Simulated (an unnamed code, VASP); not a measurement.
# Cross-check of SbSeI (1T SbSeI monolayer) between VASP and the unnamed code, part 2 of 2

One calculation is typed for both programs; each brings its own data sets. How far apart do they land? Of the first pair: The structure shown is the end of the unnamed-code relaxation below.

VASP 6.6.1 and the unnamed code.

So far: Starting point; the unnamed code: relaxation, PBE; VASP: single point, PBE, cell relaxed in part, pair 1.

## 3. VASP: single point, PBE, cell relaxed in part, pair 1 (continued)

Level of this step: VASP Kohn-Sham DFT of a periodic cell, PBE, VASP PAW PBE potentials, recommended; plane waves and PAW (Sb, Se, I) (VASP).

Numbers of over 12 decimals in the logs are rounded to 6 here.

From OUTCAR (step 3):

```text
 ion  position               nearest neighbor table
   1  0.000  0.000  0.513-   2 2.82   2 2.82   2 2.82   3 3.20   3 3.20   3 3.20
   2  0.333  0.667  0.605-   1 2.82   1 2.82   1 2.82
   3  0.667  0.333  0.382-   1 3.20   1 3.20   1 3.20

----------------------------------------------------------------------------------------

  volume of cell :     242.2592

  direct lattice vectors                    reciprocal lattice vectors
     4.169623505  0.000000000  0.000000000     0.239829807  0.138465804  0.000000000
    -2.084811752  3.610999879  0.000000000     0.000000000  0.276931607  0.000000000
     0.000000000  0.000000000 16.090000000     0.000000000  0.000000000  0.062150404

 Following reciprocal coordinates:
            Coordinates               Weight
  0.000000  0.000000  0.000000      1.000000
  0.142857  0.000000  0.000000      6.000000
  0.285714  0.000000  0.000000      6.000000
  0.428571  0.000000  0.000000      6.000000
  0.142857  0.142857  0.000000      6.000000
  0.285714  0.142857  0.000000     12.000000
  0.428571  0.142857  0.000000      6.000000
  0.285714  0.285714  0.000000      6.000000
   k-points           NKPTS =      8   k-points in BZ     NKDIM =      8   number of bands    NBANDS=     16
   number of dos      NEDOS =    301   number of ions     NIONS =      3
   total plane-waves  NPLWV = 122880
   dimension x,y,z NGX =    32 NGY =   32 NGZ =  120
   dimension x,y,z NGXF=    64 NGYF=   64 NGZF=  240
   ions per type =               1   1   1
   NGX,Y,Z   is equivalent  to a cutoff of  12.76, 12.76, 12.40 a.u.
   NGXF,Y,Z  is equivalent  to a cutoff of  25.52, 25.52, 24.80 a.u.
 SYSTEM =  unknown system
   PREC   = accura    normal or accurate (medium, high low for compatibility)
   ISTART =      0    job   : 0-new  1-cont  2-samecut
   ICHARG =      2    charge: 1-file 2-atom 10-const
   ISPIN  =      1    spin polarized calculation?
   LNONCOLLINEAR =      F non collinear calculations
   LSORBIT =      F    spin-orbit coupling
[...]
ENCUT  =  520.0 eV  38.22 Ry    6.18 a.u.   7.75  7.75 29.92*2*pi/ulx,y,z
   NELM   =     60;   NELMIN=  2; NELMDL= -5     # of ELM steps
   EDIFF  = 0.1E-06   stopping-criterion for ELM
   LREAL  =      F    real-space projection
   EDIFFG = 0.1E-05   stopping-criterion for IOM
   NSW    =      0    number of steps for IOM
   IBRION =     -1    ionic relax: 0-MD 1-quasi-New 2-CG
   NFREE  =      0    steps in history (QN), initial steepest desc. (CG)
   ISIF   =      2    stress and relaxation
   ISYM   =      2    0-nonsym 1-usesym 2-fastsym
   POTIM  = 0.5000    time-step for ionic-motion
   TEBEG  =    0.0;   TEEND  =   0.0 temperature during run
   PSTRESS=    0.0 pullay stress
   NELECT =      18.0000    total number of electrons
   NUPDOWN=      -1.0000    fix difference up-down
   EMIN   =  10.00;   EMAX   =-10.00  energy-range for DOS
   EFERMI =   0.00;   METHOD = LEGACY
   ISMEAR =    -1;   SIGMA  =   0.05  broadening in eV -4-tet -1-fermi 0-gaus
   EFERMI_NEDOS =   21; number of points for ismear=-14 and -15
   IALGO  =     38    algorithm
   IMIX   =      4    mixing-type and parameters
     AMIX     =   0.40;   BMIX     =  1.00
     AMIX_MAG =   1.60;   BMIX_MAG =  1.00
  volume/ion in A,a.u.               =      80.75       544.95
  Fermi-wavevector in a.u.,A,eV,Ry     =   0.688238  1.300582  6.444699  0.473672
  Thomas-Fermi vector in A             =   1.768982
   LORBIT       =      0    0 simple, 1 ext, 2 COOP (PROOUT), +10 PAW based schemes
   GGA     = PE    functional components
   LHFCALC =     F    Hartree Fock is set to
   AEXX    =    0.0000 exact exchange contribution
[...]
NGX is ok and might be reduce to    32
   NGX = 15   NGY = 15   NGZ = 59

 number of electron      18.0000000 magnetization

 Free energy of the ion-electron system (eV)
  ---------------------------------------------------
  PAW double counting   =       947.17772058     -853.30726222
  entropy T*S    EENTRO =        -0.00000038
  ext. energy  EPLUGINS =         0.00000000
  ---------------------------------------------------
  free energy    TOTEN  =       -10.07970215 eV

  energy without entropy =      -10.07970176  energy(sigma->0) =      -10.07970195

 E-fermi :  -1.1301

 val. band max:       -1.8459680775   @ k =   0.1429   0.1429   0.0000
 cond. band min:      -0.5330530922   @ k =   0.0000   0.0000   0.0000
 fundamental gap:      1.3129149854
 Fermi energy:        -1.1300604496

 k-point     1 :       0.0000    0.0000    0.0000
  band No.  band energies     occupation
      1     -15.0520      2.00000
      2     -13.9648      2.00000
      3      -9.4000      2.00000
      4      -3.8318      2.00000
      5      -3.4096      2.00000
      6      -3.4096      2.00000
      7      -2.5646      2.00000
      8      -2.5646      2.00000
      9      -2.3866      2.00000
     10      -0.5331      0.00001
     11       0.2696      0.00000
     12       0.2696      0.00000
     13       3.2179      0.00000
     14       3.6676      0.00000
     15       4.5116      0.00000
     16       4.8041      0.00000

 k-point     2 :       0.1429    0.0000    0.0000
  band No.  band energies     occupation
      1     -14.9041      2.00000
      2     -13.8910      2.00000
      3      -9.5379      2.00000
      4      -4.5552      2.00000
      5      -3.7508      2.00000
      6      -3.6583      2.00000
      7      -3.2372      2.00000
      8      -2.5812      2.00000
      9      -1.8558      2.00000
     10      -0.2328      0.00000
     11       0.5680      0.00000
     12       0.6146      0.00000
     13       3.5363      0.00000
     14       3.7141      0.00000
     15       4.3994      0.00000
     16       5.0400      0.00000

 k-point     3 :       0.2857    0.0000    0.0000
  band No.  band energies     occupation
      1     -14.5070      2.00000
      2     -13.7247      2.00000
      3      -9.9847      2.00000
      4      -5.5075      2.00000
      5      -4.4009      2.00000
      6      -4.2857      2.00000
      7      -3.3123      2.00000
      8      -2.7384      2.00000
      9      -2.2689      2.00000
     10       0.0970      0.00000
     11       1.0577      0.00000
     12       1.3684      0.00000
     13       3.4498      0.00000
     14       4.1281      0.00000
     15       4.4928      0.00000
     16       5.6115      0.00000

------------------------ aborting loop because EDIFF is reached ----------------------------------------

  FORCE on cell =-STRESS in cart. coord.  units (eV):
  Direction    XX          YY          ZZ          XY          YZ          ZX
  --------------------------------------------------------------------------------------
  augment   -58.95732   -58.95731   -58.51858     0.00001    -0.00000     0.00000
  -------------------------------------------------------------------------------------
  Total       -0.0214146     -0.0214146     -0.0220350     -0.0000000      0.0000000     -0.0000000
  in kB       -0.1416248     -0.1416248     -0.1457279     -0.0000000      0.0000000     -0.0000000
  external PRESSURE =      -0.1429925 kB  Pullay stress =       0.0000000 kB

 VOLUME and BASIS-vectors are now :
 -----------------------------------------------------------------------------
  energy-cutoff  :      520.00
  volume of cell :      242.26
      direct lattice vectors                 reciprocal lattice vectors
     4.169623505  0.000000000  0.000000000     0.239829807  0.138465804  0.000000000
    -2.084811752  3.610999879  0.000000000     0.000000000  0.276931607  0.000000000
     0.000000000  0.000000000 16.090000000     0.000000000  0.000000000  0.062150404

 POSITION                                       TOTAL-FORCE (eV/Angst)
 -----------------------------------------------------------------------------------
      0.00000      0.00000      8.25784        -0.000000     -0.000000     -0.013189
     -0.00000      2.40733      9.72693        -0.000000      0.000000      0.002188
      2.08481      1.20367      6.15023         0.000000     -0.000000      0.011002
 -----------------------------------------------------------------------------------
    total drift:                               -0.000000      0.000000     -0.000101

  FREE ENERGIE OF THE ION-ELECTRON SYSTEM (eV)
  ---------------------------------------------------
  free  energy   TOTEN  =       -10.0797021469 eV

  energy  without entropy=      -10.0797017625  energy(sigma->0) =      -10.07970195

[... 5 further parts left out ...]
```

## 4. Comparison

Known differences besides the potentials themselves: the data sets hold 48 valence electrons in the unnamed code (on its default PAW (the set named soft_2) files) and 18 in VASP; the cutoff is 420 eV in the unnamed code and 520 eV in VASP; the unnamed code's pressure holds a Pulay correction, VASP's none. Total energies have different zeros and are not compared.

Compared:

```
              quantity  unnamed  VASP  difference
        pressure (GPa)    0.00  -0.01       +0.01
gap on the k mesh (eV)   1.322  1.313      +0.009
```

The largest component of a force difference here is 18 meV/Å. A gap on the mesh is an upper bound, since the band edges may lie between its points. Where the cell holds vacuum, a pressure given here is an average over it and none of the material.

## 5. The unnamed code: relaxation, PBE

The two programs are compared at the cell with which this relaxation starts, whose forces are those of its first step.

The structure compared here is the start of the unnamed-code relaxation; VASP solves that cell, so the two are compared at the walk's first step.

This is the run of step 2 again, met here at its other cell.

## 6. VASP: single point, PBE, start cell, pair 2

The same cell, functional, mesh and smearing now go to VASP, with its own data sets.

The input, INCAR:

```
SYSTEM = SbSeI
PREC     = Accurate       ! precision mode
ENCUT    = 520            ! plane-wave cutoff, eV
EDIFF    = 1E-6           ! SCF threshold, eV
ISMEAR   = -1             ! smearing method
SIGMA    = 0.05           ! smearing width, eV
LREAL    = .False.        ! projectors in reciprocal space
LASPH    = .True.         ! aspherical terms in the spheres
NELM     = 80             ! most SCF steps
ALGO     = Normal         ! electronic algorithm
ISIF     = 2              ! what is computed and relaxed
LWAVE    = .False.        ! write WAVECAR
LCHARG   = .False.        ! write CHGCAR
GGA      = PE             ! functional
NBANDS   = 16             ! bands
```

The input, POSCAR:

```
SbSeI
1.0
    4.1628689416      0.0000000000      0.0000000000
   -2.0814344708      3.6051502560      0.0000000000
    0.0000000000      0.0000000000     16.0900000000
Sb Se I
1 1 1
Direct
    0.0000000000      0.0000000000      0.5132818864
    0.3333333333      0.6666666667      0.6048500481
    0.6666666667      0.3333333333      0.3818680655
```

The input, KPOINTS:

```
regular mesh
0
Gamma
  7 7 1
  0 0 0
```

The projector-augmented-wave data sets are Sb, Se and I (PBE family, release 64).

On the command line:

```sh
> mpirun -np 1 vasp_std > vasp.out
```

Output:

```text
[... set-up lines as in an earlier step ...]
 entering main loop
N       E                     dE             d eps       ncg     rms          rms(c)
DAV:   1     0.119413417617E+03    0.11941E+03   -0.54827E+03   256   0.799E+02
DAV:   2     0.369435954288E+01   -0.11572E+03   -0.10875E+03   384   0.143E+02
DAV:   3    -0.100220895417E+02   -0.13716E+02   -0.13597E+02   336   0.565E+01
DAV:   4    -0.103745318623E+02   -0.35244E+00   -0.35228E+00   328   0.110E+01
[...]
DAV:  16    -0.100795474822E+02   -0.14229E-04   -0.93253E-07   272   0.291E-03    0.105E-03
DAV:  17    -0.100795513858E+02   -0.39036E-05   -0.28358E-07   272   0.166E-03    0.379E-04
DAV:  18    -0.100795520942E+02   -0.70845E-06   -0.31589E-08   264   0.740E-04
   1 F= -.10079552E+02 E0= -.10079552E+02  d E =-.348623E-06
```

From OUTCAR (step 6):

```text
 POSITION                                       TOTAL-FORCE (eV/Angst)
 -----------------------------------------------------------------------------------
      0.00000      0.00000      8.25871         0.000000      0.000000     -0.025922
     -0.00000      2.40343      9.73204        -0.000000      0.000000     -0.002805
      2.08143      1.20172      6.14426         0.000000     -0.000000      0.028728
 -----------------------------------------------------------------------------------
    total drift:                               -0.000000      0.000000     -0.000074

  FREE ENERGIE OF THE ION-ELECTRON SYSTEM (eV)
  ---------------------------------------------------
  free  energy   TOTEN  =       -10.0795520942 eV

  energy  without entropy=      -10.0795517456  energy(sigma->0) =      -10.07955192

[... 1 further part left out ...]
[key lines of the parts left out:]
E-fermi :  -1.1052
```

## 7. Side by side

What differs besides the data sets and the points named for the pairs above, as far as they apply: the data sets hold 48 valence electrons in the unnamed code (on its default PAW (the set named soft_2) files) and 18 in VASP. Total energies have different zeros and are not compared.

The largest component of a force difference here is 18 meV/Å. Where the cell holds vacuum, a pressure given here is an average over it and none of the material.

## 8. What came out

```yaml
difference_in_gap_on_the_k_mesh_single_point_pbe_cell_relaxed_in_part_pair_1: 0.0091 eV
r_m_s_force_difference_single_point_pbe_cell_relaxed_in_part_pair_1: 7.5 meV/Å
r_m_s_force_difference_single_point_pbe_start_cell_pair_2: 7.6 meV/Å
```

What this shows: The r.m.s. force difference is 7.6 meV/Å (single point, PBE, start cell, pair 2), within the 12 meV/Å picked in this series as the mark of a large difference. The data sets hold unlike numbers of valence electrons (48 in the unnamed code and 18 in VASP), so part of the differences may come from the potentials. Such differences can come from data sets, numerical settings and the points named under the comparisons, not from the functional's error against experiment.

[Lines on the potential files, build, host, timing and source positions are cut from VASP's logs without a mark.]

[Logs are printed without paths, hosts, clocks, repeated set-up lines and the standing remarks that a program may print on its own settings, such as how far it seeks lower states.]

[Hosts, paths, dates, database ids (printed as entryN), source tags and the programs' standing remarks are cut or masked in the printed files.]

[VASP runs that did not converge can be left out without a line of their own.]
